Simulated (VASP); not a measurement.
# TiAl18 in VASP: single point with PBEsol

Aim: the single point of TiAl18 with PBEsol.

Everything below comes from runs of VASP 6.6.1. Logs are shortened: lines on timing, memory, paths and dates and some standing lists are left out, and cuts for length are marked.

**1. The cell of the first run**

The cell holds a slab with vacuum, 19 atoms: a = 12.150 Å, b = 5.728 Å, c = 15.864 Å, α = 90.00°, β = 90.00°, γ = 90.00°.

**2. Single point, PBEsol**

Contents of INCAR:

```
PREC = Accurate
ENCUT = 520
EDIFF = 1E-6
ISMEAR = -1
SIGMA = 0.1
LREAL = Auto
LASPH = True
NELM = 80
ALGO = Normal
ISIF = 2
LWAVE = False
LCHARG = False
GGA = PS
NBANDS = 48
```

Contents of KPOINTS:

```
regular mesh
0
Gamma
  1 3 1
```

Contents of POSCAR:

```
TiAl18
1.0
   12.1500000000      0.0000000000      0.0000000000
    0.0000000000      5.7275650000      0.0000000000
    0.0000000000      0.0000000000     15.8637820000
Al Ti
18 1
Direct
    0.0000000000      0.0000000000      0.0630367000
    0.3333333000      0.0000000000      0.0630367000
    0.6666667000      0.0000000000      0.0630367000
    0.0000000000      0.5000000000      0.0630367000
    0.3333333000      0.5000000000      0.0630367000
    0.6666667000      0.5000000000      0.0630367000
    0.1641308256      0.2215351533      0.1467748500
    0.4998055526      0.2749165471      0.1576416191
    0.8357737560      0.2215467404      0.1468926613
    0.1651914224      0.7240330812      0.1457273527
    0.4999448031      0.7720363647      0.1289614892
    0.8347420297      0.7240207307      0.1457722945
   -0.0000118735     -0.0338378814      0.2392445360
    0.3366555369     -0.0581467365      0.2382151293
    0.6629919814     -0.0582895024      0.2383392118
   -0.0000327424      0.4773245679      0.2384953582
    0.3066352683      0.4470636031      0.2414390951
    0.6930616704      0.4469138766      0.2415704391
    0.5000234411      0.6246614756      0.2843613451
```

Potentials or basis: VASP PAW PBE potentials, release 64 (Al, Ti_sv).

Run with:

```console
$ cat potpaw_PBE.64/Al/POTCAR potpaw_PBE.64/Ti_sv/POTCAR > POTCAR
$ mpirun -np 1 vasp_std > vasp.out
```

OUTCAR:

```text
PREC = Accurate
   ENCUT = 520
   EDIFF = 1E-6
   ISMEAR = -1
   LREAL = Auto
   LASPH = True
   NELM = 80
   ISIF = 2
   GGA = PS

 ion  position               nearest neighbor table
   1  0.000  0.000  0.063-   7 2.71   9 2.71  13 2.80   4 2.86   4 2.86  10 2.87  12 2.87
   2  0.333  0.000  0.063-  11 2.63   7 2.76  14 2.80   5 2.86   5 2.86  10 2.90   8 2.97
   3  0.667  0.000  0.063-  11 2.63   9 2.76  15 2.80   6 2.86   6 2.86  12 2.90   8 2.97
   4  0.000  0.500  0.063-  10 2.72  12 2.72  16 2.79   1 2.86   1 2.86   7 2.88   9 2.88
   5  0.333  0.500  0.063-  10 2.75  11 2.76   8 2.83   2 2.86   2 2.86  17 2.86   7 2.92
   6  0.667  0.500  0.063-  12 2.75  11 2.76   8 2.83   3 2.86   3 2.86  18 2.87   9 2.92
   7  0.164  0.222  0.147-  17 2.63   1 2.71   2 2.76  10 2.85  16 2.87  13 2.88  10 2.88   4 2.88
                             5 2.92  14 3.01
   8  0.500  0.275  0.158-   5 2.83   6 2.83  19 2.84  17 2.87  18 2.87  11 2.88  11 2.92   2 2.97
                             3 2.97  14 3.03  15 3.04
   9  0.836  0.222  0.147-  18 2.63   1 2.71   3 2.76  12 2.85  16 2.87  13 2.88  12 2.88   4 2.88
                             6 2.92  15 3.01
  10  0.165  0.724  0.146-   4 2.72   5 2.75  17 2.79  14 2.84   7 2.85  13 2.86  16 2.86   1 2.87
                             7 2.88   2 2.90
  11  0.500  0.772  0.129-  19 2.61   2 2.63   3 2.63   5 2.76   6 2.76  15 2.81  14 2.81   8 2.88
                             8 2.92
  12  0.835  0.724  0.146-   4 2.72   6 2.75  18 2.79  15 2.84   9 2.85  13 2.86  16 2.86   1 2.87
                             9 2.88   3 2.90
  13  1.000  0.966  0.239-  16 2.80   1 2.80  10 2.86  12 2.86   9 2.88   7 2.88  16 2.93
  14  0.337  0.942  0.238-  19 2.79   2 2.80  11 2.81  10 2.84  17 2.86  17 2.92   7 3.01   8 3.03

  15  0.663  0.942  0.238-  19 2.78   3 2.80  11 2.81  12 2.84  18 2.86  18 2.92   9 3.01   8 3.04

  16  1.000  0.477  0.238-   4 2.79  13 2.80  12 2.86  10 2.86   9 2.87   7 2.87  13 2.93
  17  0.307  0.447  0.241-   7 2.63  19 2.65  10 2.79  14 2.86   5 2.86   8 2.87  14 2.92
  18  0.693  0.447  0.242-   9 2.63  19 2.65  12 2.79  15 2.86   6 2.87   8 2.87  15 2.92
  19  0.500  0.625  0.284-  11 2.61  18 2.65  17 2.65  15 2.78  14 2.79   8 2.84

  LATTYP: Found a simple orthorhombic cell.
 ALAT       =     5.7275650000
 B/A-ratio  =     2.1213203167
 C/A-ratio  =     2.7697253545

  Lattice vectors:

 A1 = (   0.0000000000,  -5.7275650000,   0.0000000000)
 A2 = (  12.1500000000,   0.0000000000,   0.0000000000)
 A3 = (   0.0000000000,   0.0000000000,  15.8637820000)

Analysis of symmetry for initial positions (statically):
=====================================================================
 Subroutine PRICEL returns:
 Original cell was already a primitive cell.

 Routine SETGRP: Setting up the symmetry group for a
 simple orthorhombic supercell.

 Subroutine GETGRP returns: Found  1 space group operations
 (whereof  1 operations were pure point group operations)
 out of a pool of  8 trial point group operations.

The static configuration has the point symmetry C_1 .

Analysis of symmetry for dynamics (positions and initial velocities):
=====================================================================
 Subroutine PRICEL returns:
 Original cell was already a primitive cell.

 Routine SETGRP: Setting up the symmetry group for a
 simple orthorhombic supercell.

 Subroutine GETGRP returns: Found  1 space group operations
 (whereof  1 operations were pure point group operations)
 out of a pool of  8 trial point group operations.

The dynamic configuration has the point symmetry C_1 .

 Subroutine INISYM returns: Found  1 space group operations
 (whereof  1 operations are pure point group operations),
 and found     1 'primitive' translations

----------------------------------------------------------------------------------------

                                     Primitive cell

  volume of cell :    1103.9592

  direct lattice vectors                    reciprocal lattice vectors
    12.150000000  0.000000000  0.000000000     0.082304527  0.000000000  0.000000000
     0.000000000  5.727565000  0.000000000     0.000000000  0.174594265  0.000000000
     0.000000000  0.000000000 15.863782000     0.000000000  0.000000000  0.063036671

  length of vectors
    12.150000000  5.727565000 15.863782000     0.082304527  0.174594265  0.063036671

  position of ions in fractional coordinates (direct lattice)
     0.000000000  0.000000000  0.063036700
     0.333333300  0.000000000  0.063036700
     0.666666700  0.000000000  0.063036700
     0.000000000  0.500000000  0.063036700
     0.333333300  0.500000000  0.063036700
     0.666666700  0.500000000  0.063036700
[... 11 lines left out ...]
     0.693061670  0.446913877  0.241570439
     0.500023441  0.624661476  0.284361345

  ion indices of the primitive-cell ions
   primitive index   ion index
                 1           1
                 2           2
                 3           3
                 4           4
                 5           5
                 6           6
[... 11 lines left out ...]
                18          18
                19          19

----------------------------------------------------------------------------------------

 KPOINTS: regular mesh

Automatic generation of k-mesh.
 Grid dimensions read from file:
 generate k-points for:    1    3    1

 Generating k-lattice:

  Cartesian coordinates                     Fractional coordinates (reciprocal lattice)
     0.082304527  0.000000000  0.000000000     1.000000000  0.000000000  0.000000000
     0.000000000  0.058198088  0.000000000     0.000000000  0.333333333  0.000000000
     0.000000000  0.000000000  0.063036671     0.000000000  0.000000000  1.000000000

  Length of vectors
     0.082304527  0.058198088  0.063036671

  Shift w.r.t. Gamma in fractional coordinates (k-lattice)
     0.000000000  0.000000000  0.000000000

 Subroutine IBZKPT returns following result:
 ===========================================

 Found      2 irreducible k-points:

 Following reciprocal coordinates:
            Coordinates               Weight
  0.000000  0.000000  0.000000      1.000000
  0.000000  0.333333  0.000000      2.000000
   k-points           NKPTS =      2   k-points in BZ     NKDIM =      2   number of bands    NBANDS=     48
   number of dos      NEDOS =    301   number of ions     NIONS =     19
   total plane-waves  NPLWV = 518400
   dimension x,y,z NGX =    90 NGY =   48 NGZ =  120
   dimension x,y,z NGXF=   180 NGYF=   96 NGZF=  240
   ions per type =              18   1
   NGX,Y,Z   is equivalent  to a cutoff of  12.31, 13.93, 12.58 a.u.
   NGXF,Y,Z  is equivalent  to a cutoff of  24.63, 27.86, 25.15 a.u.
 SYSTEM =  unknown system
   PREC   = accura    normal or accurate (medium, high low for compatibility)
   ISTART =      0    job   : 0-new  1-cont  2-samecut
   ICHARG =      2    charge: 1-file 2-atom 10-const
   ISPIN  =      1    spin polarized calculation?
   LNONCOLLINEAR =      F non collinear calculations
   LSORBIT =      F    spin-orbit coupling
   LASPH  =      T    aspherical Exc in radial PAW
   ENCUT  =  520.0 eV  38.22 Ry    6.18 a.u.  22.59 10.65 29.50*2*pi/ulx,y,z
   NELM   =     80;   NELMIN=  2; NELMDL= -5     # of ELM steps
   EDIFF  = 0.1E-05   stopping-criterion for ELM
   LREAL  =      T    real-space projection
   EDIFFG = 0.1E-04   stopping-criterion for IOM
   NSW    =      0    number of steps for IOM
   IBRION =     -1    ionic relax: 0-MD 1-quasi-New 2-CG
   NFREE  =      0    steps in history (QN), initial steepest desc. (CG)
   ISIF   =      2    stress and relaxation
   ISYM   =      2    0-nonsym 1-usesym 2-fastsym
   POTIM  = 0.5000    time-step for ionic-motion
   TEBEG  =    0.0;   TEEND  =   0.0 temperature during run
   PSTRESS=    0.0 pullay stress
   NELECT =      66.0000    total number of electrons
   NUPDOWN=      -1.0000    fix difference up-down
   EMIN   =  10.00;   EMAX   =-10.00  energy-range for DOS
   EFERMI =   0.00;   METHOD = LEGACY
   ISMEAR =    -1;   SIGMA  =   0.10  broadening in eV -4-tet -1-fermi 0-gaus
   EFERMI_NEDOS =   21; number of points for ismear=-14 and -15
   IALGO  =     38    algorithm
   IMIX   =      4    mixing-type and parameters
     AMIX     =   0.40;   BMIX     =  1.00
     AMIX_MAG =   1.60;   BMIX_MAG =  1.00
  volume/ion in A,a.u.               =      58.10       392.10
  Fermi-wavevector in a.u.,A,eV,Ry     =   0.640135  1.209680  5.575303  0.409773
  Thomas-Fermi vector in A             =   1.706042
   LORBIT       =      0    0 simple, 1 ext, 2 COOP (PROOUT), +10 PAW based schemes
   GGA     = PS    functional components
   LHFCALC =     F    Hartree Fock is set to
   AEXX    =    0.0000 exact exchange contribution
   IVDW    =     0    specifies the selected vdW correction
   LEPSILON=     F    determine dielectric tensor
   LRPA    =     F    only Hartree local field effects (RPA)
 non-spin polarized calculation
  energy-cutoff  :      520.00
  volume of cell :     1103.96
 maximum number of plane-waves:     29715
 NGX is ok and might be reduce to    90
   NGX = 45   NGY = 21   NGZ = 59

 number of electron      66.0000004 magnetization

 Free energy of the ion-electron system (eV)
  ---------------------------------------------------
  ext. energy  EPLUGINS =         0.00000000
  ---------------------------------------------------
  free energy    TOTEN  =       -71.60027927 eV

  energy without entropy =      -71.29646491  energy(sigma->0) =      -71.44837209

 E-fermi :  -0.5830     XC(G=0):  -4.1950

 val. band max:       -0.6742243119   @ k =   0.0000   0.0000   0.0000
 cond. band min:      -0.4216180707   @ k =   0.0000   0.3333   0.0000
 fundamental gap:      0.2526062412
 Fermi energy:        -0.5829961546

 k-point     1 :       0.0000    0.0000    0.0000
  band No.  band energies     occupation
      1     -57.5884      2.00000
      2     -34.1728      2.00000
      3     -33.9449      2.00000
      4     -33.7904      2.00000
      5     -10.1142      2.00000
      6      -9.1583      2.00000
[... 37 lines left out ...]
     44       1.5173      0.00000
     45       1.6785      0.00000

 k-point     2 :       0.0000    0.3333    0.0000
  band No.  band energies     occupation
      1     -57.5884      2.00000
      2     -34.1728      2.00000
      3     -33.9450      2.00000
      4     -33.7904      2.00000
      5      -9.6191      2.00000
      6      -8.6682      2.00000
[... 37 lines left out ...]
     44       1.5366      0.00000
     45       1.6131      0.00000
 [bands above 45 left out]

------------------------ aborting loop because EDIFF is reached ----------------------------------------

  FORCE on cell =-STRESS in cart. coord.  units (eV):
  Direction    XX          YY          ZZ          XY          YZ          ZX
  --------------------------------------------------------------------------------------
  -------------------------------------------------------------------------------------
  Total       -9.2987772    -13.2810259     -0.0589613     -0.0038181     -0.0802085      0.0263409
  in kB      -13.4953262    -19.2747685     -0.0855706     -0.0055412     -0.1164067      0.0382285
  external PRESSURE =     -10.9518884 kB  Pullay stress =       0.0000000 kB

 VOLUME and BASIS-vectors are now :
 -----------------------------------------------------------------------------
  energy-cutoff  :      520.00
  volume of cell :     1103.96
      direct lattice vectors                 reciprocal lattice vectors
    12.150000000  0.000000000  0.000000000     0.082304527  0.000000000  0.000000000
     0.000000000  5.727565000  0.000000000     0.000000000  0.174594265  0.000000000
     0.000000000  0.000000000 15.863782000     0.000000000  0.000000000  0.063036671

 POSITION                                       TOTAL-FORCE (eV/Angst)
 -----------------------------------------------------------------------------------
      0.00000      0.00000      1.00000        -0.004234     -0.291207     -0.146010
      4.05000      0.00000      1.00000        -0.249109      0.329504      0.033480
      8.10000      0.00000      1.00000         0.244544      0.327676      0.040479
      0.00000      2.86378      1.00000        -0.003079      0.010145     -0.026117
      4.05000      2.86378      1.00000        -0.070441     -0.188682      0.027223
      8.10000      2.86378      1.00000         0.065369     -0.189381      0.031820
[... 11 lines left out ...]
      8.42070      2.55973      3.83222        -0.002266     -0.024418     -0.005189
      6.07528      3.57779      4.51105        -0.021121     -0.053375      0.001114
 -----------------------------------------------------------------------------------
    total drift:                               -0.001562     -0.010718     -0.001078

  FREE ENERGIE OF THE ION-ELECTRON SYSTEM (eV)
  ---------------------------------------------------
  free  energy   TOTEN  =       -71.6002792689 eV

  energy  without entropy=      -71.2964649058  energy(sigma->0) =      -71.44837209
```

It took 6.4 min on 1 thread of Intel Xeon Platinum 8375C at 2.90GHz (Ice Lake), shared host; peak memory 0.92 GiB.

Results:

```
Free energy            : -71.6003 eV
Largest force          : 0.414 eV/Å
Band gap on the k mesh : zero (band 33 reaches -0.42 eV, above the bottom of band 34 at -1.16 eV)
```

Forces on the atoms (eV/Å):
```
Al  -0.004 -0.291 -0.146
Al  -0.249  0.330  0.033
Al   0.245  0.328  0.040
Al  -0.003  0.010 -0.026
Al  -0.070 -0.189  0.027
Al   0.065 -0.189  0.032
Al  -0.012 -0.024  0.004
Al   0.007  0.054  0.035
Al   0.011 -0.024  0.006
Al  -0.048  0.041 -0.006
Al   0.004 -0.026  0.030
Al   0.046  0.041 -0.002
Al   0.000 -0.001 -0.019
Al   0.029  0.015 -0.004
Al  -0.016  0.023 -0.012
Al   0.001 -0.001  0.002
Al   0.019 -0.018  0.008
Al  -0.002 -0.024 -0.005
Ti  -0.021 -0.053  0.001
```

Levels at points of the mesh, in eV from the Fermi level:
| k point | band 30 | band 31 | band 32 | band 33 | band 34 | band 35 | band 36 | band 37 |
| --- | --- | --- | --- | --- | --- | --- | --- | --- |
| (0.00, 0.00, 0.00) | -1.18 | -0.99 | -0.92 | -0.74 | -0.58 | -0.09 | 0.51 | 0.53 |

Caveat: the k points lie up to 0.52 Å⁻¹ apart; the PAW data sets were made with another functional, which shifts forces and pressure a little.
